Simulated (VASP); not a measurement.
# SnSiH₃Cl₂F: harmonic vibrations of a molecule

SnSiH₃Cl₂F, molecule in box, 8 atoms in the cell. PBE, harmonic vibrations; PAW potentials F, Sn_d, Si, Cl, H (PBE set).

## Input

INCAR.step1:
```
PREC = Accurate
ENCUT = 400
EDIFF = 1E-8
ISMEAR = 0
SIGMA = 0.01
ISYM = 0
LREAL = F
LASPH = T
NELM = 100
ALGO = Normal
LWAVE = F
LCHARG = F
IBRION = 2
NSW = 60
ISIF = 2
EDIFFG = -0.002
POTIM = 0.5
```

INCAR.step2:
```
PREC = Accurate
ENCUT = 400
EDIFF = 1E-8
ISMEAR = 0
SIGMA = 0.01
ISYM = 0
LREAL = F
LASPH = T
NELM = 100
ALGO = Normal
LWAVE = F
LCHARG = F
IBRION = 5
NFREE = 2
POTIM = 0.015
NSW = 1
```

KPOINTS:
```
k-points
0
Gamma
  1 1 1
```

POSCAR.step1:
```
SiSnH3Cl2F
1.0
   13.0000000000      0.0000000000      0.0000000000
    0.0000000000     13.0000000000      0.0000000000
    0.0000000000      0.0000000000     14.0000000000
F Sn Si Cl H
1 1 1 2 3
Direct
    0.3639923100      0.6103423100      0.5351428600
    0.4574153800      0.5243192300      0.4663642900
    0.5823846200      0.4339115400      0.5806357100
    0.3517307700      0.4155038500      0.3804285700
    0.5338538500      0.6342192300      0.3578642900
    0.6502692300      0.3690115400      0.5208071400
    0.5193538500      0.3715576900      0.6469928600
    0.6405230800      0.5154884600      0.6309285700
```

Commands (each step's output is kept before the next begins):
```
cat potpaw_PBE.64/F/POTCAR potpaw_PBE.64/Sn_d/POTCAR potpaw_PBE.64/Si/POTCAR potpaw_PBE.64/Cl/POTCAR potpaw_PBE.64/H/POTCAR > POTCAR
cp INCAR.step1 INCAR
cp POSCAR.step1 POSCAR
mpirun -np 8 vasp_gam > vasp.out
cp CONTCAR POSCAR
cp INCAR.step2 INCAR
mpirun -np 8 vasp_gam > vasp.out
```

## Result

- Vibrations (cm⁻¹; a negative value is imaginary): 2222, 2221, 2193, 905, 904, 794, 574, 475, 473, 356, 355, 277, 140, 137, 104, 71, 62, 46
- Zero-point energy (eV): 0.763
- Translations and rotations, which should read zero (cm⁻¹): -23, -16, -7, -1, 6, 7
- Vibrational entropy at 298 K (meV/K): 1.250
- Displaced cells: 48
- Ionic steps, all stages: 86
- Electronic steps, all stages: 1570

VASP 6.6.1 took 1531 s on 8 cores (Intel Xeon Platinum 8488C (Sapphire Rapids)), a shared host.
